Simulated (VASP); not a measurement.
OSZICAR of a VASP run on ZrO$_{2}$ (fluorite):

**OSZICAR**
```
       N       E                     dE             d eps       ncg     rms          rms(c)
DAV:   1     0.162862220136E+03    0.16286E+03   -0.14897E+04   640   0.158E+03
DAV:   2    -0.541633188703E+02   -0.21703E+03   -0.21353E+03   856   0.398E+02
DAV:   3    -0.617208954213E+02   -0.75576E+01   -0.75521E+01  1080   0.739E+01
DAV:   4    -0.618480595221E+02   -0.12716E+00   -0.12714E+00   784   0.768E+00
DAV:   5    -0.618511959612E+02   -0.31364E-02   -0.31364E-02   928   0.825E-01    0.264E+01
DAV:   6    -0.451734265411E+02    0.16678E+02   -0.19822E+01   848   0.431E+01    0.856E+00
DAV:   7    -0.463643865605E+02   -0.11910E+01   -0.24190E+00   688   0.137E+01    0.438E+00
DAV:   8    -0.462081542245E+02    0.15623E+00   -0.21890E+00   720   0.152E+01    0.244E+00
DAV:   9    -0.456553850454E+02    0.55277E+00   -0.83619E-01   680   0.104E+01    0.120E+00
DAV:  10    -0.457961708980E+02   -0.14079E+00   -0.89108E-02   720   0.333E+00    0.758E-01
DAV:  11    -0.458537249565E+02   -0.57554E-01   -0.12478E-02   752   0.106E+00    0.631E-01
DAV:  12    -0.458500822029E+02    0.36428E-02   -0.10537E-02   736   0.888E-01    0.371E-01
DAV:  13    -0.458494544841E+02    0.62772E-03   -0.95187E-03   768   0.721E-01    0.639E-02
DAV:  14    -0.458495577151E+02   -0.10323E-03   -0.40206E-04   728   0.254E-01    0.559E-02
DAV:  15    -0.458494772883E+02    0.80427E-04   -0.17511E-04   792   0.162E-01    0.505E-02
DAV:  16    -0.458497549908E+02   -0.27770E-03   -0.24405E-04   640   0.146E-01    0.135E-02
DAV:  17    -0.458497519480E+02    0.30427E-05   -0.19736E-05   968   0.349E-02    0.544E-03
DAV:  18    -0.458497533153E+02   -0.13673E-05   -0.25398E-06   544   0.161E-02    0.238E-03
DAV:  19    -0.458497531875E+02    0.12783E-06   -0.83292E-07   512   0.114E-02
   1 F= -.45849753E+02 E0= -.45849753E+02  d E =-.458498E+02
       N       E                     dE             d eps       ncg     rms          rms(c)
DAV:   1    -0.460208764900E+02   -0.17112E+00   -0.66281E+00   760   0.281E+01    0.465E+00
DAV:   2    -0.458614022990E+02    0.15947E+00   -0.60221E-01   768   0.705E+00    0.189E+00
DAV:   3    -0.458377821444E+02    0.23620E-01   -0.10383E-01   968   0.296E+00    0.331E-01
DAV:   4    -0.458394987143E+02   -0.17166E-02   -0.14116E-02  1096   0.109E+00    0.342E-01
DAV:   5    -0.458395634810E+02   -0.64767E-04   -0.37664E-03   912   0.567E-01    0.111E-01
DAV:   6    -0.458399953717E+02   -0.43189E-03   -0.27251E-03   640   0.697E-01    0.122E-01
DAV:   7    -0.458413585772E+02   -0.13632E-02   -0.18939E-03   904   0.425E-01    0.188E-02
DAV:   8    -0.458414112043E+02   -0.52627E-04   -0.64602E-05   720   0.854E-02    0.154E-02
DAV:   9    -0.458414153288E+02   -0.41245E-05   -0.14108E-05   920   0.328E-02    0.321E-03
DAV:  10    -0.458414203579E+02   -0.50291E-05   -0.22445E-06   496   0.205E-02    0.307E-03
DAV:  11    -0.458414213619E+02   -0.10040E-05   -0.97613E-07   360   0.115E-02    0.109E-03
DAV:  12    -0.458414217727E+02   -0.41084E-06   -0.19157E-07   320   0.423E-03
   2 F= -.45841422E+02 E0= -.45841422E+02  d E =0.833141E-02
       N       E                     dE             d eps       ncg     rms          rms(c)
DAV:   1    -0.459259154277E+02   -0.84494E-01   -0.25141E+00   744   0.172E+01    0.293E+00
DAV:   2    -0.458631702242E+02    0.62745E-01   -0.21776E-01   760   0.427E+00    0.113E+00
DAV:   3    -0.458534307694E+02    0.97395E-02   -0.39820E-02   992   0.184E+00    0.201E-01
DAV:   4    -0.458545023852E+02   -0.10716E-02   -0.42808E-03  1000   0.617E-01    0.218E-01
DAV:   5    -0.458545478678E+02   -0.45483E-04   -0.20678E-03   936   0.399E-01    0.581E-02
DAV:   6    -0.458549905971E+02   -0.44273E-03   -0.87267E-04   640   0.385E-01    0.575E-02
DAV:   7    -0.458553238561E+02   -0.33326E-03   -0.40060E-04   944   0.191E-01    0.121E-02
DAV:   8    -0.458553437654E+02   -0.19909E-04   -0.24785E-05   832   0.610E-02    0.666E-03
DAV:   9    -0.458553482450E+02   -0.44796E-05   -0.70138E-06   872   0.237E-02    0.153E-03
DAV:  10    -0.458553484340E+02   -0.18903E-06   -0.39296E-07   376   0.767E-03
   3 F= -.45855348E+02 E0= -.45855348E+02  d E =-.559525E-02
```

Task: Which electronic solver shows in the log?

Result: It is blocked Davidson (ALGO = Normal, or the opening steps of other solvers). The INCAR had ALGO = Normal.

Task: Can the final energy be trusted as converged?

Result: The run converged. It stopped with EDIFF = 1E-6, NELM = 100, NSW = 60 and EDIFFG = -0.02 after 3 ionic steps (r2SCAN meta-GGA, plane waves, VASP's PBE PAW potentials (set 64)).

The compound is ZrO2 in the fluorite structure, the high-temperature cubic form, which is unstable at 0 K; the monoclinic form is the stable one. This run relaxes it. Symmetry was kept, so distortions that lower it aren't found. The plane-wave set stays that of the starting cell while the volume changes, so a fresh single-point run at the final cell gives the cleaner energy.
